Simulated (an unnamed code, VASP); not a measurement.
## Cross-check of KLiF3 between VASP and the unnamed code

One calculation is typed for both programs; each brings its own data sets. How far apart do they land? The cell is generated by rule, not measured, and may not be a known phase. The cell is taken from a series of runs on this material, whose earlier steps may have relaxed, scaled, displaced or heated it; both programs get it as it stands.

Main program and level: unnamed code; plane waves, with VASP 6.6.1 beside it; LDA.

The structure was built from a prototype and need not be the compound's stable phase.

### Step 1. The starting structure

It takes space group Cmmm (No. 65, orthorhombic). The conventional cell has a = 5.270 Å, b = 5.528 Å, c = 3.823 Å, α = 90.00°, β = 90.00°, γ = 90.00°. Nearest to K lie 12 F at 2.64 to 2.76 Å. Li has 6 F at 1.91 Å nearest. F has 2 Li at 1.91 Å and 4 K at 2.70 Å nearest. F has 2 Li at 1.91 Å and 4 K at 2.64 to 2.76 Å nearest. Farther neighbours and most contacts between anions are not listed.

### Step 2. The unnamed code: zone-centre phonons, LDA

The unnamed code runs on its default PAW (the set named soft_2) files.

Second derivatives magnify differences that forces hide, and they need a tight electronic threshold.

Input file input.yaml:

```yaml
crystal:
  lattice:
    - [2.6352098271, -2.7640039222, 0.0]
    - [2.6352098271, 2.7640039222, 0.0]
    - [0.0, 0.0, 3.8230002239]
  atoms:
    - { symbol: K, position: [0.0, 0.0, 0.5] }
    - { symbol: Li, position: [0.5, 0.5, 0.0] }
    - { symbol: F, position: [0.5, 0.0, 0.0] }
    - { symbol: F, position: [0.0, 0.5, 0.0] }
    - { symbol: F, position: [0.5, 0.5, 0.5] }
kpoints:
  mp_grid: { grid: [12, 12, 12] }
hamiltonian:
  xc: lda
scf:
  occupations: { method: methfessel_paxton, width: 0.2 }
output:
  eigenvalues: true
phonons:
  method: dfpt
  qmesh: [2, 2, 2]
  temperatures: { t_max: 1000, t_step: 50 }
  qpath:
    path:
      - [[0.0, 0.0, 0.0], [-0.5, 0.5, 0.0], [-0.47724435, 0.52275565, 0.0]]
      - [[0.47724435, 0.47724435, 0.0], [0.0, 0.0, 0.0], [0.0, 0.0, 0.5], [0.47724435, 0.47724435, 0.5]]
      - [[-0.47724435, 0.52275565, 0.5], [-0.5, 0.5, 0.5], [-0.5, 0.5, 0.0]]
      - [[0.0, 0.0, 0.0], [0.0, 0.5, 0.0], [0.0, 0.5, 0.5], [0.0, 0.0, 0.5], [-0.5, 0.5, 0.5]]
    npoints: 10
```

Run with:

```
dft run input.yaml --threads 8 --pin off --max-ram 14336MiB --backend cpu --events-out ev --progress --plain --runs-dir out
```

Numbers of over 12 decimals in the logs are rounded to 6 here.

The program printed:

```text
Engine: dft, x86_64-unknown-linux-gnu
Pseudopotentials: kind: paw
Pseudopotential: K, paw, valence charge 9, recommended cutoff 420 eV (normal), K.paw
Pseudopotential: Li, paw, valence charge 3, recommended cutoff 420 eV (normal), Li.paw
Pseudopotential: F, paw, valence charge 7, recommended cutoff 420 eV (normal), F.paw
Functional definition: SPW92
  exchange = slater_x
  correlation = pw_c
Crystal: 5 atoms, lattice volume = 55.691 Å³
Basis set: ecut = 420 eV, 1081 PW (Γ), exchange–correlation on 54×54×54 points (8 copies of the dense FFT grid, shifted against one another)
Bands: 22, of which v1, the nominal top of the filled ones, is band 17 counted from 1 (16 counted from 0)
Symmetry: 8 space group operations
k-points: 301 of 1728
Non-local potential: K, projectors of the file, l = 0: 3, l = 1: 2, l = 2: 2
Non-local potential: Li, projectors of the file, l = 0: 3, l = 1: 2, l = 2: 1
Non-local potential: F, projectors of the file, l = 0: 2, l = 1: 2, l = 2: 1
PAW form: soft (Blöchl's): semilocal exchange-correlation on the pseudo side does not see the compensation charge
PAW frozen core: K, regenerated for the run's functional, and the local potential with it (the file was generated under x = pbe(κ = 0.804, μ = 0.219515), c = pbe(β = 0.066725))
PAW frozen core: F, regenerated for the run's functional, and the local potential with it (the file was generated under x = pbe(κ = 0.804, μ = 0.219515), c = pbe(β = 0.066725))
PAW one-centre angular grid: K, 110 points (default); XC on 64 Gauss nodes
PAW one-centre angular grid: Li, 110 points (default); XC on 64 Gauss nodes
PAW one-centre angular grid: F, 110 points (default); XC on 64 Gauss nodes
Initial density: superposition of atomic densities (neutral atoms: chi_scale 0, normalization atom), corrected by the library's trained network
Initial wavefunctions: pseudopotential atomic-orbital guess
Functional: x = slater, c = lda
SCF iter   1: F=—  HF=-4082.093225 eV  |F-HF|=—  |Δ(HF+E_count)|=         —  Δρ=2.26e-2  dr2=1.79e-1  ethr=1.77e-3  ⟨swp⟩=4.5  Hψ=28693  notcnv=0
preconditioner: auto → LDOS  [metal: Δε(μ)=0.001 eV  Ē_g=18.811 eV  σ=0.200 eV  W_gap=0.00  n_scr=18 (ndim 8)  ℏωp=27.7 eV  f_vac=0.016  D(μ)=9.02/eV (n_scr^D=154)  β→1.0]
SCF iter   2: F=—  HF=-4082.037748 eV  |F-HF|=—  |Δ(HF+E_count)|=   5.55e-2  S|Δr|=    0.00e0  Δρ=9.32e-3  dr2=2.48e-2  ethr=5.42e-4  ⟨swp⟩=2.7  Hψ=13946  notcnv=0  defer=1
preconditioner: auto → Kerker (q_TF=auto, 2.500 Å⁻¹)  [metal: Δε(μ)=0.000 eV  Ē_g=18.912 eV  σ=0.200 eV  W_gap=0.00  n_scr=18 (ndim 8)  ℏωp=27.7 eV  f_vac=0.008  D(μ)=9.58/eV (n_scr^D=170)  β→0.5]
SCF iter   3: F=—  HF=-4082.034656 eV  |F-HF|=—  |Δ(HF+E_count)|=   3.09e-3  S|Δr|=    0.00e0  Δρ=8.71e-3  dr2=2.65e-2  ethr=7.52e-5  ⟨swp⟩=2.0  Hψ=8875  notcnv=0  defer=105
SCF iter   4: F=—  HF=-4082.033171 eV  |F-HF|=—  |Δ(HF+E_count)|=   1.49e-3  S|Δr|=    0.00e0  Δρ=2.34e-3  dr2=1.75e-3  ethr=7.52e-5  ⟨swp⟩=1.0  Hψ=6348  notcnv=0  defer=102
SCF iter   5: F=—  HF=-4082.032794 eV  |F-HF|=—  |Δ(HF+E_count)|=   3.77e-4  S|Δr|=    0.00e0  Δρ=1.20e-3  dr2=6.91e-4  ethr=5.30e-6  ⟨swp⟩=2.0  Hψ=9175  notcnv=0  defer=120
SCF iter   6: F=—  HF=-4082.032729 eV  |F-HF|=—  |Δ(HF+E_count)|=   6.55e-5  S|Δr|=    0.00e0  Δρ=3.23e-4  dr2=4.14e-5  ethr=2.10e-6  ⟨swp⟩=1.0  Hψ=6321  notcnv=0  defer=120
SCF iter   7: F=—  HF=-4082.032726 eV  |F-HF|=—  |Δ(HF+E_count)|=   2.68e-6  S|Δr|=    0.00e0  Δρ=8.14e-5  dr2=2.91e-6  ethr=1.25e-7  ⟨swp⟩=1.0  Hψ=6321  notcnv=0  defer=120
SCF iter   8: F=—  HF=-4082.032726 eV  |F-HF|=—  |Δ(HF+E_count)|=   3.61e-7  S|Δr|=    0.00e0  Δρ=3.25e-5  dr2=7.02e-7  ethr=8.83e-9  ⟨swp⟩=2.0  Hψ=10837  notcnv=0  defer=143
SCF iter   9: F=—  HF=-4082.032725 eV  |F-HF|=—  |Δ(HF+E_count)|=   1.80e-7  S|Δr|=    0.00e0  Δρ=9.58e-6  dr2=4.72e-8  ethr=2.13e-9  ⟨swp⟩=2.1  Hψ=9338  notcnv=0  defer=142
SCF iter  10: F=—  HF=-4082.032725 eV  |F-HF|=—  |Δ(HF+E_count)|=   1.64e-8  S|Δr|=    0.00e0  Δρ=5.38e-6  dr2=7.34e-9  ethr=1.43e-10  ⟨swp⟩=2.1  Hψ=11180  notcnv=0  defer=143
SCF iter  11: F=—  HF=-4082.032725 eV  |F-HF|=—  |Δ(HF+E_count)|=   1.51e-9  S|Δr|=    0.00e0  Δρ=2.65e-6  dr2=2.54e-9  ethr=2.22e-11  ⟨swp⟩=2.4  Hψ=11303  notcnv=0  defer=141
SCF iter  12: F=—  HF=-4082.032725 eV  |F-HF|=—  |Δ(HF+E_count)|=  1.51e-10  S|Δr|=    0.00e0  Δρ=2.96e-7  dr2=4.77e-11  ethr=7.70e-12  ⟨swp⟩=1.0  Hψ=6324  notcnv=0  defer=139
SCF iter  13: F=-4082.032725 eV  HF=-4082.032725 eV  |F-HF|=3.18e-12  |Δ(HF+E_count)|=  5.46e-12  S|Δr|=    0.00e0  Δρ=9.78e-8  dr2=4.73e-12  ethr=1.00e-12  ⟨swp⟩=9.0  Hψ=30626  notcnv=0
SCF 1 converged in 13 iterations: F = -4082.032725 eV  dr2 = 4.73e-12
  greatest PAW one-centre occupation: 1.000 electrons in one spin orbital (limit 2), on the Li atom at site 1 (counted from 0), in its partial waves of l = 0
phonons: the bands overlap, so this run is a metal and interpolates without the dipole-dipole term. If the crystal is really an insulator or semiconductor, its LO-TO splitting is missing
NSCF: frozen V_eff on 301 k-points
NSCF: frozen V_eff on 518 k-points
DFPT response loops at q = (0, 0, 0) (fractional): preconditioner auto → Kerker (q_TF=auto, 2.500 Å⁻¹) (partly filled bands, converged f_vac=0.010); β = 1.00, the filter's whole step (`scf.mixing.beta` (0.50) is not read by the response loops under this deck's `scf.mixing.preconditioner`; to damp them name `kerker` or `kerker_dos`, under which they read `scf.mixing.beta`, and type it under 1.00, their step now; both keys bind the ground state too); Broyden in place of MSR1
NSCF: frozen V_eff on 1036 k-points
DFPT response loops at q = (0, 0, -0.5) (fractional): mixed as the last ones told, above
NSCF: frozen V_eff on 1036 k-points
DFPT response loops at q = (0, -0.5, 0) (fractional): mixed as the last ones told, above
NSCF: frozen V_eff on 1036 k-points
DFPT response loops at q = (0, -0.5, -0.5) (fractional): mixed as the last ones told, above
NSCF: frozen V_eff on 1036 k-points
DFPT response loops at q = (-0.5, -0.5, 0) (fractional): mixed as the last ones told, above
NSCF: frozen V_eff on 1036 k-points
DFPT response loops at q = (-0.5, -0.5, -0.5) (fractional): mixed as the last ones told, above
SCF converged after 13 iterations
Stability not checked: this state was not tested for a lower state beside it, because cold or Methfessel-Paxton smearing, or corrected tetrahedra, fill the levels in a way that the test cannot read (fill_not_monotonic; see scf.lower_state_search)
Free energy (F): -4082.032725 eV
Harris-Foulkes:  -4082.032725 eV  (|F-HF|=3.18e-12)
Internal energy: -4082.007941 eV  (E = F + TS)
E sigma→0 (E₀):  -4082.026529 eV
Entropy (-TS):   -0.024785 eV (-4.957 meV/atom)
Fermi energy:    1.292655 eV
--- Per-component energies (eV) ---
  E_band       = -266.073349
  E_kinetic    = 889.684611
  E_local      = -2101.576175  (includes V_loc(G=0)·N_el)
  E_nonlocal   = 210.866444
  E_hartree    = 728.198156
  E_xc         = -377.514714
  E_vxc        = -480.169779  (∫ρ·V_xc dr)
  E_paw        = -1322.353612  (= ΣΔE_a)
  E_vpaw       = -241.280682  (= ΣTr[D̂ρ^β])
  E_aug_tail   = 0.005916  (compensation charges beyond the density's cutoff)
  E_ewald      = -2109.915822
  E_core_change = 0.597255  (= ΣΔE_core)
  E_smearing   = -0.024785  (= −TS)
  E_closure    = 0.000000  (closes the sum)
  Σ components = -4082.032725   (vs F -4082.032725, Δ=0.00e0)
--- Band table (eV; the first three rows and the last of 301) ---
  k-point 0: bands = [... 13 lower, 0.8103, 1.2728, 1.3315, 1.3940, 10.5347, 11.8601, 11.8792, 14.5155, ... 1 higher]
  k-point 1: bands = [... 13 lower, 0.7945, 1.2519, 1.2750, 1.3782, 10.6566, 11.9512, 11.9576, 14.5466, ... 1 higher]
  k-point 2: bands = [... 13 lower, 0.7530, 1.1165, 1.1921, 1.3346, 10.9945, 12.1504, 12.2464, 14.6306, ... 1 higher]
  k-point 300: bands = [... 13 lower, 1.1451, 1.4186, 1.4342, 1.4398, 12.5360, 12.6867, 12.7933, 16.3203, ... 1 higher]
--- Phonons (Γ-DFPT): 12 representative perturbations + reference (Σ response iterations 39) ---
  ASR residual: 3.528e-5 → 0.000e0 eV/Å²; symmetrization residual: 2.214e-6 eV/Å²
  ASR residual per site (eV/Å²): 1.20e-5 1.10e-5 2.21e-5 2.21e-5 3.53e-5
  Γ frequencies (cm⁻¹): 0.00 0.00 0.00 153.16 176.35 177.05 180.01 182.21 206.94 252.71 259.94 269.17 443.74 447.83 461.96
--- Phonons (arbitrary-q DFPT): 6 irreducible q on the 2×2×2 mesh ---
  q = [0.0000, 0.0000, 0.0000] (star 1, of the zone-centre solve; hermiticity 8.29e-7, symmetrization 2.16e-13): 0.00 0.00 0.00 153.16 176.35 177.05 180.01 182.21 206.94 252.71 259.94 269.17 443.74 447.83 461.96
  q = [0.0000, 0.0000, -0.5000] (star 1, 12 solved perturbations in 4263 linear systems a pass and spin channel, the states on 518 of 1728 k-point pairs; hermiticity 9.98e-7, symmetrization 1.58e-12): 103.26 104.45 111.57 122.04 153.51 156.53 157.38 189.62 211.41 225.53 237.41 258.30 380.60 442.50 461.37
  q = [0.0000, -0.5000, 0.0000] (star 2, 15 solved perturbations on 518 of 1728 k-point pairs; hermiticity 1.05e-6, symmetrization 7.37e-14): 95.83 98.89 103.68 117.94 158.72 164.59 179.94 182.00 185.40 231.62 236.85 263.29 387.06 446.90 453.20
  q = [0.0000, -0.5000, -0.5000] (star 2, 15 solved perturbations on 518 of 1728 k-point pairs; hermiticity 4.71e-7, symmetrization 4.87e-14): 109.55 115.14 130.70 140.89 155.18 157.71 172.22 188.75 189.05 235.35 253.51 307.77 363.44 369.56 452.61
  q = [-0.5000, -0.5000, 0.0000] (star 1, 12 solved perturbations in 4263 linear systems a pass and spin channel, the states on 518 of 1728 k-point pairs; hermiticity 8.55e-7, symmetrization 1.89e-12): 118.02 120.45 132.80 136.13 158.01 160.57 165.38 167.42 216.33 236.19 248.94 309.10 370.51 373.52 446.50
  q = [-0.5000, -0.5000, -0.5000] (star 1, 12 solved perturbations in 4263 linear systems a pass and spin channel, the states on 518 of 1728 k-point pairs; hermiticity 1.19e-6, symmetrization 1.34e-12): 117.64 135.34 143.74 146.41 148.60 161.70 235.53 236.44 246.62 247.07 256.06 347.91 349.91 354.92 361.19
  sum rule: each row above includes the acoustic sum rule's correction from the zone centre's row sums; it moved no ω² by more than (0.71 cm⁻¹)²
  mesh force constants: q→R imaginary residual 6.83e-18; ASR residual 3.528e-5 → 0.000e0 eV/Å²; symmetrization residual 8.882e-16 eV/Å²
  interpolated dispersion: 114 rows × 15 modes
  density of states and harmonic sums: on the 16×16×16 q-mesh, interpolated from the force constants of a 2×2×2 supercell (no non-analytic term)
  largest difference from the sums on the solved wave vectors: F 8.57e-2 eV, S 1.18e-4 and C_V 3.23e-5 eV/K
  zero-point energy: 0.207806 eV/cell   skipped modes (ω ≤ 0): 3   left out of the sums: 4.88e-5 of the cell's modes: C_V's classical limit lies that fraction below 3 k_B per atom; for a crystal, a wire or a layer, F and S can be off by more, and a phonons.interpolated_qmesh denser along its periods is the remedy for the sampling
```

It took 4.3 min on 8 threads of Intel Xeon 6975P-C (Granite Rapids), shared host; peak memory 1.9 GiB.

Reading the cycles: dr2 is the Hartree energy of the density residual (eV), the measure of convergence; HF is the Harris–Foulkes estimate of the energy, which meets the free energy F at convergence.

[end of part 1 of 3]

[Lines on the potential files, build, host, timing and source positions are cut from VASP's logs without a mark.]

[Logs are printed without paths, hosts, clocks, repeated set-up lines and the standing remarks that a program may print on its own settings, such as how far it seeks lower states.]

[Hosts, paths, dates, database ids (printed as entryN), source tags and the programs' standing remarks are cut or masked in the printed files.]

[VASP runs that did not converge can be left out without a line of their own.]
